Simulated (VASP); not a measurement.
# ZnSe (P1) in VASP: single point with PBEsol

Aim: the single point of ZnSe with PBEsol.

Program: VASP 6.6.1. These are calculated values, not measurements. Logs are shortened: lines on timing, memory, paths and dates and some standing lists are left out, and cuts for length are marked.

**1. The cell of the first run**

The typed cell holds 16 atoms: a = 8.011 Å, b = 8.011 Å, c = 8.011 Å, α = 60.00°, β = 60.00°, γ = 60.00°.

**2. Single point, PBEsol**

File INCAR:

```
SYSTEM = ZnSe
ALGO = Normal ; EDIFF = 1E-7
ENCUT = 520 ; GGA = PS
ISIF = 2 ; ISMEAR = -1
LASPH = .TRUE. ; LCHARG = .FALSE.
LREAL = Auto ; LWAVE = .FALSE.
NBANDS = 86 ; NELM = 100
PREC = Accurate ; SIGMA = 0.052
```

File KPOINTS:

```
k-points
0
G
  2 2 2
  0 0 0
```

File POSCAR:

```
ZnSe
1.0
    0.0000000000      5.6648413610      5.6648413610
    5.6648413610      0.0000000000      5.6648413610
    5.6648413610      5.6648413610      0.0000000000
Zn Se
8 8
Direct
   -0.0029986718     -0.0185694520      0.0222339854
   -0.0240531008      0.0232576681      0.5190500162
   -0.0207314720      0.4795554415      0.0318486412
    0.0048439132      0.5101348504      0.4820745765
    0.5070582417      0.0034787382     -0.0275731464
    0.5185552097     -0.0112393262      0.5090181377
    0.5172015090      0.4802281876     -0.0248909883
    0.4521886557      0.5446380231      0.4931514975
    0.1290903758      0.1089946674      0.1274567908
    0.1375358020      0.1306971286      0.6378710841
    0.1374703104      0.6326017397      0.1142800758
    0.0912166762      0.6203114573      0.6458050220
    0.6136229205      0.1174792828      0.1248614842
    0.6148622314      0.1611386695      0.5989138590
    0.6020365413      0.6298171957      0.1302245646
    0.6340833346      0.6247831624      0.6141219636
```

Potentials or basis: VASP PAW PBE potentials, release 64 (Zn, Se).

The run is started by

```console
$ cat potpaw_PBE.64/Zn/POTCAR potpaw_PBE.64/Se/POTCAR > POTCAR
$ mpirun -np 1 vasp_std > vasp.out
```

OUTCAR:

```text
SYSTEM = ZnSe
   EDIFF = 1E-7
   ENCUT = 520
   GGA = PS
   ISIF = 2
   ISMEAR = -1
   LASPH = .TRUE.
   LREAL = Auto
   NELM = 100
   PREC = Accurate

 ion  position               nearest neighbor table
   1  0.997  0.981  0.022-  11 2.29   9 2.39  13 2.51  10 2.53
   2  0.976  0.023  0.519-  14 2.38  10 2.55   9 2.58  12 2.64
   3  0.979  0.480  0.032-   9 2.43  15 2.48  12 2.53  11 2.60
   4  0.005  0.510  0.482-  12 2.38  11 2.41  16 2.43  10 2.50
   5  0.507  0.003  0.972-  13 2.45  14 2.45  15 2.46   9 2.48
   6  0.519  0.989  0.509-  14 2.37  16 2.39  10 2.50  13 2.53
[... 8 lines left out ...]
  15  0.602  0.630  0.130-   8 2.39   5 2.46   3 2.48   7 2.57
  16  0.634  0.625  0.614-   7 2.37   6 2.39   4 2.43   8 2.54

  LATTYP: Found a face centered cubic cell.
 ALAT       =    11.3296827220

  Lattice vectors:

 A1 = (   0.0000000000,   5.6648413610,   5.6648413610)
 A2 = (   5.6648413610,   0.0000000000,   5.6648413610)
 A3 = (   5.6648413610,   5.6648413610,   0.0000000000)

Analysis of symmetry for initial positions (statically):
=====================================================================
 Subroutine PRICEL returns:
 Original cell was already a primitive cell.

 Routine SETGRP: Setting up the symmetry group for a
 face centered cubic supercell.

 Subroutine GETGRP returns: Found  1 space group operations
 (whereof  1 operations were pure point group operations)
 out of a pool of 48 trial point group operations.

The static configuration has the point symmetry C_1 .

Analysis of symmetry for dynamics (positions and initial velocities):
=====================================================================
 Subroutine PRICEL returns:
 Original cell was already a primitive cell.

 Routine SETGRP: Setting up the symmetry group for a
 face centered cubic supercell.

 Subroutine GETGRP returns: Found  1 space group operations
 (whereof  1 operations were pure point group operations)
 out of a pool of 48 trial point group operations.

The dynamic configuration has the point symmetry C_1 .

 Subroutine INISYM returns: Found  1 space group operations
 (whereof  1 operations are pure point group operations),
 and found     1 'primitive' translations

----------------------------------------------------------------------------------------

                                     Primitive cell

  volume of cell :     363.5744

  direct lattice vectors                    reciprocal lattice vectors
     0.000000000  5.664841361  5.664841361    -0.088263725  0.088263725  0.088263725
     5.664841361  0.000000000  5.664841361     0.088263725 -0.088263725  0.088263725
     5.664841361  5.664841361  0.000000000     0.088263725  0.088263725 -0.088263725

  length of vectors
     8.011295481  8.011295481  8.011295481     0.152877256  0.152877256  0.152877256

  position of ions in fractional coordinates (direct lattice)
     0.997001328  0.981430548  0.022233985
     0.975946899  0.023257668  0.519050016
     0.979268528  0.479555441  0.031848641
     0.004843913  0.510134850  0.482074576
     0.507058242  0.003478738  0.972426854
     0.518555210  0.988760674  0.509018138
[... 8 lines left out ...]
     0.602036541  0.629817196  0.130224565
     0.634083335  0.624783162  0.614121964

  ion indices of the primitive-cell ions
   primitive index   ion index
                 1           1
                 2           2
                 3           3
                 4           4
                 5           5
                 6           6
[... 8 lines left out ...]
                15          15
                16          16

----------------------------------------------------------------------------------------

 KPOINTS: k-points

Automatic generation of k-mesh.
 Grid dimensions read from file:
 generate k-points for:    2    2    2

 Generating k-lattice:

  Cartesian coordinates                     Fractional coordinates (reciprocal lattice)
    -0.044131862  0.044131862  0.044131862     0.500000000  0.000000000  0.000000000
     0.044131862 -0.044131862  0.044131862     0.000000000  0.500000000  0.000000000
     0.044131862  0.044131862 -0.044131862     0.000000000  0.000000000  0.500000000

  Length of vectors
     0.076438628  0.076438628  0.076438628

  Shift w.r.t. Gamma in fractional coordinates (k-lattice)
     0.000000000  0.000000000  0.000000000

 Subroutine IBZKPT returns following result:
 ===========================================

 Found      8 irreducible k-points:

 Following reciprocal coordinates:
            Coordinates               Weight
  0.000000  0.000000  0.000000      1.000000
  0.500000  0.000000  0.000000      1.000000
  0.000000  0.500000  0.000000      1.000000
  0.000000  0.000000  0.500000      1.000000
  0.500000  0.500000  0.500000      1.000000
  0.500000  0.500000  0.000000      1.000000
  0.000000  0.500000  0.500000      1.000000
  0.500000  0.000000  0.500000      1.000000
   k-points           NKPTS =      8   k-points in BZ     NKDIM =      8   number of bands    NBANDS=     86
   number of dos      NEDOS =    301   number of ions     NIONS =     16
   total plane-waves  NPLWV = 216000
   dimension x,y,z NGX =    60 NGY =   60 NGZ =   60
   dimension x,y,z NGXF=   120 NGYF=  120 NGZF=  120
   ions per type =               8   8
   NGX,Y,Z   is equivalent  to a cutoff of  12.45, 12.45, 12.45 a.u.
   NGXF,Y,Z  is equivalent  to a cutoff of  24.90, 24.90, 24.90 a.u.
 SYSTEM =  ZnSe
   PREC   = accura    normal or accurate (medium, high low for compatibility)
   ISTART =      0    job   : 0-new  1-cont  2-samecut
   ICHARG =      2    charge: 1-file 2-atom 10-const
   ISPIN  =      1    spin polarized calculation?
   LNONCOLLINEAR =      F non collinear calculations
   LSORBIT =      F    spin-orbit coupling
   LASPH  =      T    aspherical Exc in radial PAW
   ENCUT  =  520.0 eV  38.22 Ry    6.18 a.u.  14.90 14.90 14.90*2*pi/ulx,y,z
   NELM   =    100;   NELMIN=  2; NELMDL= -5     # of ELM steps
   EDIFF  = 0.1E-06   stopping-criterion for ELM
   LREAL  =      T    real-space projection
   EDIFFG = 0.1E-05   stopping-criterion for IOM
   NSW    =      0    number of steps for IOM
   IBRION =     -1    ionic relax: 0-MD 1-quasi-New 2-CG
   NFREE  =      0    steps in history (QN), initial steepest desc. (CG)
   ISIF   =      2    stress and relaxation
   ISYM   =      2    0-nonsym 1-usesym 2-fastsym
   POTIM  = 0.5000    time-step for ionic-motion
   TEBEG  =    0.0;   TEEND  =   0.0 temperature during run
   PSTRESS=    0.0 pullay stress
   NELECT =     144.0000    total number of electrons
   NUPDOWN=      -1.0000    fix difference up-down
   EMIN   =  10.00;   EMAX   =-10.00  energy-range for DOS
   EFERMI =   0.00;   METHOD = LEGACY
   ISMEAR =    -1;   SIGMA  =   0.05  broadening in eV -4-tet -1-fermi 0-gaus
   EFERMI_NEDOS =   21; number of points for ismear=-14 and -15
   IALGO  =     38    algorithm
   IMIX   =      4    mixing-type and parameters
     AMIX     =   0.40;   BMIX     =  1.00
     AMIX_MAG =   1.60;   BMIX_MAG =  1.00
  volume/ion in A,a.u.               =      22.72       153.35
  Fermi-wavevector in a.u.,A,eV,Ry     =   1.202259  2.271939 19.666213  1.445426
  Thomas-Fermi vector in A             =   2.338045
   LORBIT       =      0    0 simple, 1 ext, 2 COOP (PROOUT), +10 PAW based schemes
   GGA     = PS    functional components
   LHFCALC =     F    Hartree Fock is set to
   AEXX    =    0.0000 exact exchange contribution
   IVDW    =     0    specifies the selected vdW correction
   LEPSILON=     F    determine dielectric tensor
   LRPA    =     F    only Hartree local field effects (RPA)
 non-spin polarized calculation
  energy-cutoff  :      520.00
  volume of cell :      363.57
 maximum number of plane-waves:      9841
 NGX is ok and might be reduce to    60
   NGX = 29   NGY = 29   NGZ = 29

 number of electron     143.9999998 magnetization

 Free energy of the ion-electron system (eV)
  ---------------------------------------------------
  ext. energy  EPLUGINS =         0.00000000
  ---------------------------------------------------
  free energy    TOTEN  =       -52.84770326 eV

  energy without entropy =      -52.84769025  energy(sigma->0) =      -52.84769675

 E-fermi :   2.1245     XC(G=0):  -9.5330

 val. band max:        1.5722105070   @ k =   0.0000   0.0000   0.0000
 cond. band min:       2.6469031765   @ k =   0.0000   0.0000   0.0000
 fundamental gap:      1.0746926695
 Fermi energy:         2.1244961461

 k-point     1 :       0.0000    0.0000    0.0000
  band No.  band energies     occupation
      1     -11.8010      2.00000
      2     -11.1276      2.00000
      3     -11.0844      2.00000
      4     -10.8858      2.00000
      5     -10.8322      2.00000
      6     -10.7371      2.00000
[... 76 lines left out ...]
     83       5.0584      0.00000
     84       7.1274      0.00000

 k-point     2 :       0.5000    0.0000    0.0000
  band No.  band energies     occupation
      1     -11.5384      2.00000
      2     -11.3270      2.00000
      3     -11.0682      2.00000
      4     -10.8935      2.00000
      5     -10.8354      2.00000
      6     -10.7861      2.00000
[... 511 lines left out ...]
     83       7.0440      0.00000
     84       7.3884      0.00000

 k-point     8 :       0.5000    0.0000    0.5000
  band No.  band energies     occupation
      1     -11.4440      2.00000
      2     -11.2211      2.00000
      3     -11.1050      2.00000
      4     -11.0772      2.00000
      5     -10.8994      2.00000
      6     -10.7844      2.00000
[... 76 lines left out ...]
     83       7.1959      0.00000
     84       7.2755      0.00000
 [bands above 84 left out]

------------------------ aborting loop because EDIFF is reached ----------------------------------------

  FORCE on cell =-STRESS in cart. coord.  units (eV):
  Direction    XX          YY          ZZ          XY          YZ          ZX
  --------------------------------------------------------------------------------------
  -------------------------------------------------------------------------------------
  Total       -0.2663588     -0.8875890     -0.7449135     -0.7002320     -0.6947045      0.6592631
  in kB       -1.1737738     -3.9113730     -3.2826393     -3.0857396     -3.0613813      2.9052006
  external PRESSURE =      -2.7892620 kB  Pullay stress =       0.0000000 kB

 VOLUME and BASIS-vectors are now :
 -----------------------------------------------------------------------------
  energy-cutoff  :      520.00
  volume of cell :      363.57
      direct lattice vectors                 reciprocal lattice vectors
     0.000000000  5.664841361  5.664841361    -0.088263725  0.088263725  0.088263725
     5.664841361  0.000000000  5.664841361     0.088263725 -0.088263725  0.088263725
     5.664841361  5.664841361  0.000000000     0.088263725  0.088263725 -0.088263725

 POSITION                                       TOTAL-FORCE (eV/Angst)
 -----------------------------------------------------------------------------------
      5.68560      5.77381     11.20750         0.436032     -1.111584      0.509006
      3.07209      8.46892      5.66034        -0.600186      0.628985      0.420424
      2.89702      5.72782      8.26401         0.061700     -0.082875      0.355220
      5.62071      2.75832      2.91727        -0.375818      0.272516     -0.259117
      5.52835      8.38105      2.89211         0.107688     -0.002414     -0.131034
      8.48468      5.82104      8.53871         0.034006     -0.746539     -0.153481
[... 8 lines left out ...]
      4.30552      4.14814      6.97826        -0.598551     -0.113122      0.354761
      7.01820      7.07089      7.13128        -0.287938     -0.485425     -0.264758
 -----------------------------------------------------------------------------------
    total drift:                                0.005338      0.011214      0.006836

  FREE ENERGIE OF THE ION-ELECTRON SYSTEM (eV)
  ---------------------------------------------------
  free  energy   TOTEN  =       -52.8477032551 eV

  energy  without entropy=      -52.8476902512  energy(sigma->0) =      -52.84769675
```

Run time: 18 min. Hardware: 1 thread of AMD EPYC 7R13, shared host; peak memory 0.53 GiB.

Results:

```
Free energy            : -52.8477 eV
Pressure               : -0.3 GPa
Largest force          : 1.574 eV/Å
Band gap on the k mesh : 1.07 eV
```

Forces in eV/Å, atoms in the order of the input:
```
Zn   0.436 -1.112  0.509
Zn  -0.600  0.629  0.420
Zn   0.062 -0.083  0.355
Zn  -0.376  0.273 -0.259
Zn   0.108 -0.002 -0.131
Zn   0.034 -0.747 -0.153
Zn   0.737  0.264  0.011
Zn   0.036  0.410  0.025
Se   0.806  0.360  0.070
Se  -0.383 -0.551 -0.534
Se  -1.077  0.202 -1.129
Se   0.956  0.048  0.717
Se  -0.206  0.498  0.132
Se   0.353  0.409 -0.124
Se  -0.599 -0.113  0.355
Se  -0.288 -0.485 -0.265
```

Stress tensor (GPa, compression positive):
```
-0.12 -0.31  0.29
-0.31 -0.39 -0.31
 0.29 -0.31 -0.33
```

Caveat: the k points lie up to 0.48 Å⁻¹ apart; the atoms stand as in a frame of molecular dynamics; the PAW data sets were made with another functional, which shifts forces and pressure a little.
